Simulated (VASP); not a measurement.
OSZICAR of a VASP run on Ga$_{36}$N$_{35}$Si:

**OSZICAR**
```
       N       E                     dE             d eps       ncg     rms          rms(c)
DAV:   1    -0.505186771680E+03   -0.50519E+03   -0.22496E+01   375   0.125E+01    0.991E+00
DAV:   2    -0.505346241586E+03   -0.15947E+00   -0.73227E-01   435   0.145E+00    0.686E+00
DAV:   3    -0.505299459513E+03    0.46782E-01   -0.17987E-02   414   0.343E-01    0.399E+00
DAV:   4    -0.505279518617E+03    0.19941E-01   -0.14483E-02   417   0.216E-01    0.227E+00
DAV:   5    -0.505273603950E+03    0.59147E-02   -0.39117E-03   417   0.113E-01    0.126E+00
DAV:   6    -0.505271455298E+03    0.21487E-02   -0.85918E-04   417   0.668E-02    0.706E-01
DAV:   7    -0.505270727761E+03    0.72754E-03   -0.33450E-04   417   0.449E-02    0.393E-01
DAV:   8    -0.505270492320E+03    0.23544E-03   -0.10049E-04   417   0.248E-02    0.219E-01
DAV:   9    -0.505270418189E+03    0.74131E-04   -0.34144E-05   309   0.137E-02    0.122E-01
DAV:  10    -0.505270397577E+03    0.20613E-04   -0.13631E-05   219   0.859E-03    0.667E-02
DAV:  11    -0.505270393451E+03    0.41258E-05   -0.55995E-06   237   0.446E-03
   1 F= -.50527039E+03 E0= -.50527039E+03  d E =-.719984E-15
```

Question: Which electronic solver shows in the log?

Answer: It is blocked Davidson (ALGO = Normal, or the opening steps of other solvers). The INCAR had ALGO = Normal.

Question: Can the final energy be trusted as converged?

Answer: The calculation finished and met its thresholds. It stopped with EDIFF = 1E-5, NELM = 50 (HSE06 screened hybrid, plane waves, VASP's PBE PAW potentials (set 64)).  The cell is charged, with a uniform compensating background. The supercell is sampled at Γ alone, which is coarse: total energies, pressure and levels can be off, energies of defects by several tenths of an eV.

The cell is a supercell with a defect, built from GaN (wurtzite): Si_N, charge -3. The highest filled level looks like GaN's conduction-band edge, so two of the added electrons probably sit in the host's band, and the energy isn't that of a charge state bound to the defect. The cell's shape comes from a PBE relaxation. The run is not spin-polarised, so no state with unpaired spins was tried.
